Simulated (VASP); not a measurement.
Here is a VASP 6.6.1 calculation.

File INCAR:

```
  ALGO = Normal
  DIPOL = 0.5 0.5 0.500
  EDIFF = 1E-7
  ENCUT = 520
  GGA = PE
  IDIPOL = 3
  ISIF = 2
  ISMEAR = 0
  IVDW = 12
  LASPH = True
  LCHARG = False
  LDIPOL = True
  LREAL = False
  LWAVE = False
  NBANDS = 20
  NELM = 100
  PREC = Accurate
  SIGMA = 0.02
```

File KPOINTS:

```
k-points
0
Gamma
  12 12 1
```

Contents of POSCAR:

```
WSeS
1.0
    3.2215140544      0.0000000000      0.0000000000
   -1.6107570272      2.7899130098      0.0000000000
    0.0000000000      0.0000000000     32.0000000000
W S Se
1 1 1
Direct
    0.0000000000      0.0000000000      0.5018326506
    0.3333333333      0.6666666667      0.5500369512
    0.3333333333      0.6666666667      0.4481303982
```

Potentials or basis: VASP PAW PBE potentials, release 64 (W_sv, S, Se).

The run is started by

```sh
$ cat potpaw_PBE.64/W_sv/POTCAR potpaw_PBE.64/S/POTCAR potpaw_PBE.64/Se/POTCAR > POTCAR
$ mpirun -np 1 vasp_std > vasp.out
```

**Question.** What does it give for the band gap on the k mesh?

**Answer.** 1.79 eV, indirect (least direct gap 1.81 eV).

**Question.** Predict the dispersion energy per atom.

**Answer.** -0.324 eV.

Forces in eV/Å, atoms in the order of the input:
```
W    0.000  0.000  0.037
S    0.000  0.000  0.006
Se   0.000  0.000 -0.043
```

Caveat: spin-orbit coupling is left out, which moves the levels of the heavy elements. A hybrid or GW would open this gap; PBE tends to underestimate it.

Time and hardware: the PBE+D3(BJ) single point behind this (3 atoms in its input) took 4 min of wall time on one MPI rank of Intel Xeon Platinum 8259CL (Skylake/Cascade Lake). The host was shared with other jobs.
